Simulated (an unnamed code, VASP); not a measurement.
# Mo4N (N/Mo(100)): VASP beside the unnamed code

Wanted: the spread between two codes on one cell, functional and k mesh. Of the first pair: The structure shown is the start of the unnamed-code relaxation below; VASP solves that cell, so the two are compared at the walk's first step.

Calculated with the unnamed code; plane waves, with VASP 6.6.1 beside it; PBE.

## 1. The starting structure

The cell holds 5 atoms: 4 Mo and 1 N. Its edges and angles: a = 3.150 Å, b = 3.150 Å, c = 23.239 Å, α = 90.0°, β = 90.0°, γ = 90.0°. Vacuum lies along c.

## 2. The unnamed code: relaxation, PBE

The unnamed code runs on its default PAW (the set named soft_2) files.

The two programs are compared at the cell with which this relaxation starts, whose forces are those of its first step.

Contents of input.yaml:

```yaml
crystal:
  lattice:
    - [3.15, 0.0, 0.0]
    - [0.0, 3.15, 0.0]
    - [0.0, 0.0, 23.2388020955]
  atoms:
    - { symbol: Mo, position: [0.5, 0.5, 0.3872833016] }
    - { symbol: Mo, position: [0.0, 0.0, 0.4550578793] }
    - { symbol: Mo, position: [0.5, 0.5, 0.5257143542] }
    - { symbol: Mo, position: [0.0, 0.0, 0.5851780234] }
    - { symbol: "N", position: [0.5, 0.5, 0.6127166984] }
kpoints:
  mp_grid: { grid: [12, 12, 1] }
hamiltonian:
  xc: pbe
scf:
  occupations: { method: fermi_dirac, width: 0.1 }
  convergence: { dr2_threshold: 1.0e-08 }
efield:
  axis: 3
  dipole_correction: true
  ramp_position: 0.97
  ramp_width: 0.06
relax:
  f_tol: 0.02
  max_steps: 60
  constraints: [{ sites: [0, 1] }]
output:
  write_potential: true
  write_density: true
  volumetric_format: npy
```

Started as:

```console
> dft run input.yaml --threads 4 --pin off --max-ram 16384MiB --backend cpu --events-out ev --progress --plain --runs-dir out
```

Numbers of over 12 decimals in the logs are rounded to 6 here.

Log:

```text
Engine: dft, aarch64-unknown-linux-gnu
Pseudopotentials: kind: paw
Pseudopotential: Mo, paw, valence charge 14, recommended cutoff 420 eV (normal), Mo.paw
Pseudopotential: N, paw, valence charge 5, recommended cutoff 420 eV (normal), N.paw
Functional definition: PBE
  parameter kappa = 0.804
  parameter beta = 0.066725
  exchange = pbe_x(kappa = kappa, mu = beta*pi^2/3)
  correlation = pbe_c(beta = beta)
Crystal: 5 atoms, lattice volume = 230.587 Å³
Basis set: ecut = 420 eV, 4565 PW (Γ), exchange–correlation on 48×48×320 points (8 copies of the dense FFT grid, shifted against one another)
Bands: 37, of which v1, the nominal top of the filled ones, is band 31 counted from 1 (30 counted from 0)
Symmetry: 8 space group operations
Space group: P4mm (ITA 99), of the structure as read, at distance tolerance 6.1e-5 Å
k-points: 28 of 144
Non-local potential: Mo, projectors of the file, l = 0: 3, l = 1: 2, l = 2: 2, l = 3: 1
Non-local potential: N, projectors of the file, l = 0: 2, l = 1: 2, l = 2: 1
PAW form: soft (Blöchl's): semilocal exchange-correlation on the pseudo side does not see the compensation charge
PAW one-centre angular grid: Mo, 590 points (default); XC on 64 Gauss nodes
PAW one-centre angular grid: N, 110 points (default); XC on 64 Gauss nodes
Initial density: superposition of atomic densities (neutral atoms: chi_scale 0, normalization atom), corrected by the library's trained network
Initial wavefunctions: pseudopotential atomic-orbital guess
Functional: x = pbe(κ = 0.804, μ = 0.219515), c = pbe(β = 0.066725)
SCF iter   1: F=—  HF=-20204.957503 eV  |F-HF|=—  |Δ(HF+E_count)|=         —  Δρ=1.29e-2  dr2=5.73e0  ethr=1.77e-3  p=-0.062 e·Å  D=-4.86e-2 V/Å  ΔV_dip=1.13 eV  dr2_dipole=1.67e0  V_vac-E_F(+/−)=4.94/3.81 eV  ⟨swp⟩=8.3  Hψ=5347  notcnv=0
efield: sawtooth ramp at fractional position 0.9700 (set: `efield.ramp_position`, or a place that a band, a saddle search or an elastic batch's reference lends), width 0.0600; the density the first Hamiltonian is built on has a dipole p = -0.062 e·Å; the dipole correction subtracts the counter field D = -4.86e-2 V/Å, which shifts the + side's vacuum level by +1.13 eV against the − side's; the planar-averaged density in the ramp window peaks in size at 1.5e-5 e/Å³
preconditioner: auto → LDOS  [metal: Δε(μ)=0.015 eV  Ē_g=4.846 eV  σ=0.100 eV  W_gap=0.04  n_scr=44 (ndim 8)  ℏωp=13.2 eV  f_vac=0.628  D(μ)=4.48/eV (n_scr^D=12)  β→1.0]
SCF iter   2: F=—  HF=-20204.858185 eV  |F-HF|=—  |Δ(HF+E_count)|=   9.93e-2  Δρ=3.90e-3  dr2=2.39e-1  ethr=1.77e-3  p=-0.053 e·Å  D=-4.15e-2 V/Å  ΔV_dip=0.96 eV  dr2_dipole=4.20e-2  V_vac-E_F(+/−)=4.87/3.91 eV  ⟨swp⟩=2.0  Hψ=1347  notcnv=0
SCF iter   3: F=—  HF=-20204.852043 eV  |F-HF|=—  |Δ(HF+E_count)|=   6.14e-3  Δρ=8.35e-4  dr2=6.47e-3  ethr=3.92e-4  p=-0.053 e·Å  D=-4.13e-2 V/Å  ΔV_dip=0.96 eV  dr2_dipole=1.68e-3  V_vac-E_F(+/−)=4.89/3.93 eV  ⟨swp⟩=1.9  Hψ=1091  notcnv=0
SCF iter   4: F=—  HF=-20204.852573 eV  |F-HF|=—  |Δ(HF+E_count)|=   5.30e-4  Δρ=2.67e-4  dr2=5.95e-4  ethr=1.06e-5  p=-0.052 e·Å  D=-4.08e-2 V/Å  ΔV_dip=0.95 eV  dr2_dipole=1.23e-4  V_vac-E_F(+/−)=4.88/3.93 eV  ⟨swp⟩=2.0  Hψ=1346  notcnv=0
SCF iter   5: F=—  HF=-20204.852601 eV  |F-HF|=—  |Δ(HF+E_count)|=   2.85e-5  Δρ=6.90e-5  dr2=3.30e-5  ethr=9.76e-7  p=-0.052 e·Å  D=-4.07e-2 V/Å  ΔV_dip=0.95 eV  dr2_dipole=7.96e-6  V_vac-E_F(+/−)=4.88/3.93 eV  ⟨swp⟩=2.1  Hψ=1360  notcnv=0
SCF iter   6: F=—  HF=-20204.852634 eV  |F-HF|=—  |Δ(HF+E_count)|=   3.24e-5  Δρ=2.90e-5  dr2=5.26e-6  ethr=5.41e-8  p=-0.052 e·Å  D=-4.07e-2 V/Å  ΔV_dip=0.94 eV  dr2_dipole=2.61e-7  V_vac-E_F(+/−)=4.88/3.93 eV  ⟨swp⟩=2.7  Hψ=1857  notcnv=0
SCF iter   7: F=—  HF=-20204.852715 eV  |F-HF|=—  |Δ(HF+E_count)|=   8.08e-5  Δρ=7.14e-6  dr2=2.58e-7  ethr=8.62e-9  p=-0.052 e·Å  D=-4.06e-2 V/Å  ΔV_dip=0.94 eV  dr2_dipole=3.39e-10  V_vac-E_F(+/−)=4.88/3.93 eV  ⟨swp⟩=2.2  Hψ=1341  notcnv=0
SCF iter   8: F=—  HF=-20204.852715 eV  |F-HF|=—  |Δ(HF+E_count)|=   1.82e-7  Δρ=2.19e-6  dr2=2.83e-8  ethr=4.22e-10  p=-0.052 e·Å  D=-4.06e-2 V/Å  ΔV_dip=0.94 eV  dr2_dipole=5.98e-9  V_vac-E_F(+/−)=4.87/3.93 eV  ⟨swp⟩=2.8  Hψ=1868  notcnv=0
SCF iter   9: F=-20204.852715 eV  HF=-20204.852715 eV  |F-HF|=2.32e-9  |Δ(HF+E_count)|=   3.29e-8  Δρ=9.19e-7  dr2=5.83e-9  ethr=1.64e-11  p=-0.052 e·Å  D=-4.05e-2 V/Å  ΔV_dip=0.94 eV  dr2_dipole=1.22e-12  V_vac-E_F(+/−)=4.87/3.93 eV  ⟨swp⟩=10.5  Hψ=7884  notcnv=0
SCF 1 converged in 9 iterations: F = -20204.852715 eV  dr2 = 5.83e-9
  greatest PAW one-centre occupation: 0.998 electrons in one spin orbital (limit 2), on the Mo atom at site 2 (counted from 0), in its partial waves of l = 0
relax step   1: F+E_penalty+E_count = -20204.85271480 eV  Δ(F+E_penalty+E_count) = +0.000e0 eV  max|allowed force component| = 4.699e0 eV/Å  Δτ_max = 0.0000 Å  (9 SCF iters, accepted)
[...]
relax step   4: F+E_penalty+E_count = -20205.76851239 eV  Δ(F+E_penalty+E_count) = -9.363e-3 eV  max|allowed force component| = 2.684e-1 eV/Å  Δτ_max = 0.0327 Å  (8 SCF iters, accepted)
[...]
relax step   5: F+E_penalty+E_count = -20205.77128596 eV  Δ(F+E_penalty+E_count) = -2.774e-3 eV  max|allowed force component| = 2.474e-2 eV/Å  Δτ_max = 0.0211 Å  (8 SCF iters, accepted)
[...]
relax step   6: F+E_penalty+E_count = -20205.77133509 eV  Δ(F+E_penalty+E_count) = -4.913e-5 eV  max|allowed force component| = 3.562e-3 eV/Å  Δτ_max = 0.0047 Å  (6 SCF iters, accepted)
NSCF: frozen V_eff on 28 k-points
the band table was solved once a step of the walk had ended and its energy, with any forces and stress, was formed, with the checks that follow a solve (4604 applications of the Hamiltonian). They found nothing against the state; the energy, forces and stress were not computed again (output.eigenvalues in the input reference)
SCF converged after 6 iterations
Free energy (F): -20205.771335 eV
Harris-Foulkes:  -20205.771335 eV  (|F-HF|=6.50e-9)
Internal energy: -20205.606804 eV  (E = F + TS)
E sigma→0 (E₀):  -20205.689070 eV
Entropy (-TS):   -0.164531 eV (-32.906 meV/atom)
Fermi energy:    3.472219 eV
Dipole field:    D = 0.015207 V/Å  (p = 0.019379 e·Å, saw-weighted, corrected)
Work function:   Φ+ = 3.6279 eV   Φ− = 3.9813 eV
Levels:          The Fermi level and band energies are counted from a zero that moves with the ramp; work functions are not
--- Per-component energies (eV) ---
  E_band       = -1236.487333
  E_kinetic    = 1882.355158
  E_local      = -69687.071378  (includes V_loc(G=0)·N_el)
  E_nonlocal   = 618.400237
  E_hartree    = 33763.879878
  E_xc         = -787.758297
  E_vxc        = -983.889574  (∫ρ·V_xc dr)
  E_paw        = -12931.700854  (= ΣΔE_a)
  E_vpaw       = -594.023926  (= ΣTr[D̂ρ^β])
  E_aug_tail   = 0.000248  (compensation charges beyond the density's cutoff)
  E_efield     = 0.000147  (sawtooth field / dipole correction)
  E_vefield    = -0.011274  (∫n·V_field dr)
  E_ewald      = 26936.288057
  E_smearing   = -0.164531  (= −TS)
  E_closure    = -0.000000  (closes the sum)
  Σ components = -20205.771335   (vs F -20205.771335, Δ=0.00e0)
--- Forces (eV/Å), atoms counted from 1 ---
  atom   1  Mo    -0.00000000     0.00000000     1.16604329
  atom   2  Mo    -0.00000000     0.00000000    -1.15949797
  atom   3  Mo     0.00000000     0.00000000    -0.00073654
  atom   4  Mo    -0.00000000     0.00000000    -0.00225361
  atom   5  N      0.00000000     0.00000000    -0.00356206
  max |Σ_I F_I| component: 6.89e-6 eV/Å
--- Band table (eV; the first three rows and the last of 28) ---
  k-point 0: bands = [... 27 lower, 2.2016, 2.5413, 2.7668, 2.7668, 3.3822, 3.4348, 3.4357, 4.0055, ... 2 higher]
  k-point 1: bands = [... 27 lower, 2.1738, 2.4284, 2.7765, 2.9983, 3.3938, 3.4668, 3.6477, 4.0491, ... 2 higher]
  k-point 2: bands = [... 27 lower, 2.1180, 2.2521, 2.6945, 3.0093, 3.5246, 3.6770, 3.8442, 4.3100, ... 2 higher]
  k-point 27: bands = [... 27 lower, 2.3488, 2.3488, 4.2049, 4.9124, 5.0391, 5.0537, 5.5565, 5.5565, ... 2 higher]
--- Relaxed structure (6 steps of the walk, 6 accepted, 0 SCFs on fresh bases) ---
  F+E_penalty+E_count = -20205.77133509 eV   max|allowed force component| = 3.562e-3 eV/Å
  atoms:
    - { symbol: Mo, position: [0.500000, 0.500000, 0.387283] }
    - { symbol: Mo, position: [0.0, 0.0, 0.455058] }
    - { symbol: Mo, position: [0.500000, 0.500000, 0.522167] }
    - { symbol: Mo, position: [0, 0.0, 0.598703] }
    - { symbol: N, position: [0.500000, 0.500000, 0.609554] }
```

It took 32 s on 4 threads of Arm Neoverse V1, shared host; peak memory 0.6 GiB.

## 3. VASP: single point, PBE, start cell, pair 1

The same cell, functional, mesh and smearing now go to VASP, with its own data sets.

Lines of VASP's logs that name or quote its potential files are left out.

Contents of INCAR:

```
SYSTEM = Mo4N
PREC = Accurate
ENCUT = 520
EDIFF = 1E-06
NELM = 120
ISMEAR = -1
SIGMA = 0.1
LREAL = .FALSE.
ALGO = Normal
GGA = PE
NBANDS = 37
LASPH = .TRUE.
LORBIT = 11
LWAVE = .FALSE.
LCHARG = .FALSE.
ISIF = 2
LDIPOL = .TRUE.
IDIPOL = 3
DIPOL = 0.5 0.5 0.514
LVHAR = .TRUE.
GGA_COMPAT = .FALSE.
NELMDL = -8
KPAR = 4
```

Contents of POSCAR:

```
Mo4N
1.0
    3.1500000000      0.0000000000      0.0000000000
    0.0000000000      3.1500000000      0.0000000000
    0.0000000000      0.0000000000     23.2388020955
Mo N
4 1
Direct
    0.5000000000      0.5000000000      0.3872833016
    0.0000000000      0.0000000000      0.4550578793
    0.5000000000      0.5000000000      0.5257143613
    0.0000000000      0.0000000000      0.5851780115
    0.5000000000      0.5000000000      0.6127166943
```

Contents of KPOINTS:

```
Automatic mesh
0
Gamma
12 12 1
0 0 0
```

PAW data sets: Mo_sv and N (PBE family, release 64).

Started as:

```console
> mpirun -np 4 vasp_std
```

Log:

```text
[banner, memory and clock lines left out]
running    4 mpi-ranks, on    1 nodes
 distrk:  each k-point on    1 cores,    4 groups
 distr:  one band on    1 cores,    1 groups

 POSCAR found type information on POSCAR MoN
 POSCAR found :  2 types and       5 ions
 LDA part: xc-table for (Slater+PW92), standard interpolation
 POSCAR, INCAR and KPOINTS ok, starting setup
 FFT: planning ... GRIDC
 FFT: planning ... GRID_SOFT
 FFT: planning ... GRID
 WAVECAR not read
 entering main loop
       N       E                     dE             d eps       ncg     rms          rms(c)
DAV:   1     0.613350072140E+03    0.61335E+03   -0.37605E+04  2728   0.144E+03
DAV:   2    -0.257302255757E+02   -0.63908E+03   -0.62612E+03  2472   0.425E+02
DAV:   3    -0.539523533271E+02   -0.28222E+02   -0.27067E+02  2685   0.779E+01
DAV:   4    -0.550099532654E+02   -0.10576E+01   -0.10162E+01  2744   0.119E+01
DAV:   5    -0.550449276649E+02   -0.34974E-01   -0.34609E-01  2662   0.184E+00
DAV:   6    -0.550466254891E+02   -0.16978E-02   -0.16925E-02  2840   0.308E-01
DAV:   7    -0.550466776739E+02   -0.52185E-04   -0.52090E-04  2371   0.453E-02
DAV:   8    -0.550466804247E+02   -0.27509E-05   -0.27482E-05  2280   0.805E-03    0.333E+01
DAV:   9    -0.614027610415E+02   -0.63561E+01   -0.12081E+02  2782   0.446E+01    0.247E+01
DAV:  10    -0.928816954274E+02   -0.31479E+02   -0.54537E+02  3028   0.687E+01    0.441E+01
DAV:  11    -0.606841205968E+02    0.32198E+02   -0.16260E+02  2530   0.396E+01    0.211E+01
DAV:  12    -0.498376332038E+02    0.10846E+02   -0.73936E+01  2995   0.256E+01    0.749E+00
DAV:  13    -0.491378115380E+02    0.69982E+00   -0.82979E+00  2607   0.117E+01    0.430E+00
DAV:  14    -0.491736434824E+02   -0.35832E-01   -0.60033E-01  2649   0.286E+00    0.426E+00
[...]
DAV:  26    -0.489051751712E+02   -0.22560E-03   -0.75167E-05  2512   0.401E-02    0.180E-02
DAV:  27    -0.489052595552E+02   -0.84384E-04   -0.16343E-05  2176   0.178E-02    0.200E-02
DAV:  28    -0.489053433213E+02   -0.83766E-04   -0.25390E-05  2306   0.242E-02    0.752E-03
DAV:  29    -0.489053888065E+02   -0.45485E-04   -0.70604E-06  2032   0.128E-02    0.864E-03
DAV:  30    -0.489054084530E+02   -0.19647E-04   -0.11451E-06  1503   0.424E-03    0.731E-03
DAV:  31    -0.489054162338E+02   -0.77808E-05   -0.21312E-06  1731   0.510E-03    0.210E-03
DAV:  32    -0.489054184367E+02   -0.22028E-05   -0.54037E-07  1278   0.343E-03    0.187E-03
DAV:  33    -0.489054192247E+02   -0.78802E-06   -0.20323E-07  1241   0.174E-03
   1 F= -.48905419E+02 E0= -.48818749E+02  d E =-.173341E+00
```

OUTCAR, selected parts (step 3):

```text
ion  position               nearest neighbor table
   1  0.500  0.500  0.387-   2 2.73   2 2.73   2 2.73   2 2.73   3 3.22
   2  0.000  0.000  0.455-   1 2.73   1 2.73   1 2.73   1 2.73   3 2.77   3 2.77   3 2.77   3 2.77
                             4 3.02
   3  0.500  0.500  0.526-   5 2.02   4 2.62   4 2.62   4 2.62   4 2.62   2 2.77   2 2.77   2 2.77
                             2 2.77   1 3.22
   4  0.000  0.000  0.585-   5 2.32   5 2.32   5 2.32   5 2.32   3 2.62   3 2.62   3 2.62   3 2.62
                             2 3.02
   5  0.500  0.500  0.613-   3 2.02   4 2.32   4 2.32   4 2.32   4 2.32

  LATTYP: Found a simple tetragonal cell.
 ALAT       =     3.1500000000
 C/A-ratio  =     7.3773974906

 Subroutine GETGRP returns: Found  8 space group operations
 (whereof  8 operations were pure point group operations)

The static configuration has the point symmetry C_4v.

 Found     28 irreducible k-points:

   k-points           NKPTS =     28   k-points in BZ     NKDIM =     28   number of bands    NBANDS=     37

   dimension x,y,z NGX =    24 NGY =   24 NGZ =  180
   dimension x,y,z NGXF=    48 NGYF=   48 NGZF=  360

   ENCUT  =  520.0 eV  38.22 Ry    6.18 a.u.   5.86  5.86 43.21*2*pi/ulx,y,z

   NELECT =      61.0000    total number of electrons

 k-points in reciprocal lattice and weights: Automatic mesh
   0.00000000  0.00000000  0.00000000       0.007
   0.08333333  0.00000000  0.00000000       0.028
   0.16666667  0.00000000  0.00000000       0.028
   0.25000000  0.00000000  0.00000000       0.028
   0.33333333  0.00000000  0.00000000       0.028
   0.41666667  0.00000000  0.00000000       0.028
   0.50000000  0.00000000  0.00000000       0.014
   0.08333333  0.08333333  0.00000000       0.028
   0.16666667  0.08333333  0.00000000       0.056
[...]
0.50000000  0.41666667  0.00000000       0.028
   0.50000000  0.50000000  0.00000000       0.007

 dipolmoment           0.000000      0.000000      0.052327 electrons x Angstroem

 average (electrostatic) potential at core
       1 -80.9344       2 -81.0389       3 -81.3139       4 -81.9380       5 -68.8586

 E-fermi :   0.5903

 k-point     1 :       0.0000    0.0000    0.0000
  band No.  band energies     occupation
    ...
     29      -0.6455      1.99999
     30      -0.0657      1.99717
     31      -0.0657      1.99717
     32       0.5060      1.39830
     33       0.6904      0.53756
     34       1.0208      0.02665
     35       1.3528      0.00098
     36       1.6633      0.00004
     37       1.6633      0.00004

 k-point     2 :       0.0833    0.0000    0.0000
  band No.  band energies     occupation
    ...
     29      -0.5295      1.99997
     30      -0.1300      1.99851
     31      -0.0368      1.99623
     32       0.5646      1.12803
     33       0.6360      0.77562
     34       1.0224      0.02623
     35       1.4068      0.00057
     36       1.6117      0.00007
     37       1.7371      0.00002

 k-point     3 :       0.1667    0.0000    0.0000
  band No.  band energies     occupation
    ...
     28      -0.5159      1.99997
     29      -0.3029      1.99974
     30      -0.0899      1.99778
     31       0.0391      1.99196
     32       0.4596      1.57404
     33       0.7894      0.24033
     34       1.0094      0.02983
     35       1.6210      0.00007
     36       1.8236      0.00001
     37       1.9030      0.00000

  Total       -6.4380631     -6.4380631      3.6294997      0.0000000      0.0000000      0.0000000
  in kB      -44.7333033    -44.7333033     25.2186885      0.0000000      0.0000000      0.0000000
  external PRESSURE =     -21.4159727 kB  Pullay stress =       0.0000000 kB

  energy-cutoff  :      520.00
  volume of cell :      230.59
      direct lattice vectors                 reciprocal lattice vectors
     3.150000000  0.000000000  0.000000000     0.317460317  0.000000000  0.000000000
     0.000000000  3.150000000  0.000000000     0.000000000  0.317460317  0.000000000
     0.000000000  0.000000000 23.238802095     0.000000000  0.000000000  0.043031478

 POSITION                                       TOTAL-FORCE (eV/Angst)
 -----------------------------------------------------------------------------------
      1.57500      1.57500      9.00000         0.000000     -0.000000      1.370465
      0.00000      0.00000     10.57500        -0.000000      0.000000     -1.434979
      1.57500      1.57500     12.21697         0.000000     -0.000000     -4.261619
      0.00000      0.00000     13.59884         0.000000     -0.000000      4.741825
      1.57500      1.57500     14.23880         0.000000     -0.000000     -0.415692
 -----------------------------------------------------------------------------------
    total drift:                                0.000000     -0.000000      0.000147

  FREE ENERGIE OF THE ION-ELECTRON SYSTEM (eV)
  ---------------------------------------------------
  free  energy   TOTEN  =       -48.9054192247 eV

  energy  without entropy=      -48.7320782435  energy(sigma->0) =      -48.81874873

 vacuum level on the upper side and lower side of the slab         5.475         4.522

 total charge
# of ion       s       p       d       tot
------------------------------------------
    1        2.343   6.071   3.888  12.302
    2        2.373   6.190   3.896  12.459
    3        2.388   6.244   4.060  12.693
    4        2.311   6.166   3.899  12.377
    5        1.274   2.318   0.000   3.592
--------------------------------------------------
tot         10.690  26.989  15.744  53.423

[... 3 further parts left out ...]
```

This run has no spin polarisation, so a moment on Mo, if there is one, isn't seen. Its electron count is odd, so without a moment it is a metal by construction.

## 4. Differences

Known differences besides the potentials themselves: the cutoff is 420 eV in the unnamed code and 520 eV in VASP. Total energies have different zeros and are not compared.

Forces (eV/Å; atoms numbered as in POSCAR):

```
atom       unnamed x, y, z          VASP x, y, z
 Mo1   0.000, 0.000, 1.395   0.000, 0.000, 1.370
 Mo2  0.000, 0.000, -1.426  0.000, 0.000, -1.435
 Mo3  0.000, 0.000, -4.215  0.000, 0.000, -4.262
 Mo4   0.000, 0.000, 4.699   0.000, 0.000, 4.742
  N5  0.000, 0.000, -0.453  0.000, 0.000, -0.416
```

The forces differ by 20 meV/Å r.m.s., which is 1.2 % of the r.m.s. force of 1.727 eV/Å (both taken over all components). Where the cell holds vacuum, a pressure given here is an average over it and none of the material.

## 5. The unnamed code: relaxation, PBE

This run makes the geometry at which the two programs are then compared.

The structure compared here is the end of the unnamed-code relaxation.

This is the run of step 2 again, met here at its other cell.

(Continued in part 2 of 2.)

[Lines on the potential files, build, host, timing and source positions are cut from VASP's logs without a mark.]

[Logs are printed without paths, hosts, clocks, repeated set-up lines and the standing remarks that a program may print on its own settings, such as how far it seeks lower states.]

[Hosts, paths, dates, database ids (printed as entryN), source tags and the programs' standing remarks are cut or masked in the printed files.]

[VASP runs that did not converge can be left out without a line of their own.]
